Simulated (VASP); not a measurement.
Here is the system:

```
CELL_PARAMETERS angstrom
      2.47200     0.00000     0.00000
     -1.23600     2.14081     0.00000
      0.00000     0.00000     4.02114
ATOMIC_POSITIONS crystal
  Co 0.35824 0.61994 0.26313
  Co 0.64175 0.38006 0.73687
```

These are PBE GGA, VASP's PBE PAW potentials (set 64) (plane waves; VASP) values and carry that method's errors. Numerical set-up: 300 eV cut-off, 11×11×6 Γ-centred mesh, Gaussian smearing of 0.27 eV, potentials Co.

At this cut-off the stress carries a Pulay error, which pulls relaxed volumes low. The run has a spin-polarised start.

Q: Predict the cell moment, energy per atom (σ→0), pressure, largest force.

A: 
| Quantity | Value |
|---|---|
| cell moment | 3.16 μB |
| energy per atom (σ→0) | -6.951 eV/atom |
| pressure | 7.79 GPa |
| largest force | 1.434 eV/Å |

Q: Give the moment on each site (PAW-sphere projection).

A: 
```json
[
 {"site": "Co1", "moment (μB)": "1.59"},
 {"site": "Co2", "moment (μB)": "1.59"}
]
```

The absolute energy has meaning only against runs of the same code, potentials and settings.

The structure comes from a computed database's Co entry; how it stands against other phases isn't given here. The cell was not relaxed at this level, atoms are displaced from their ideal sites.
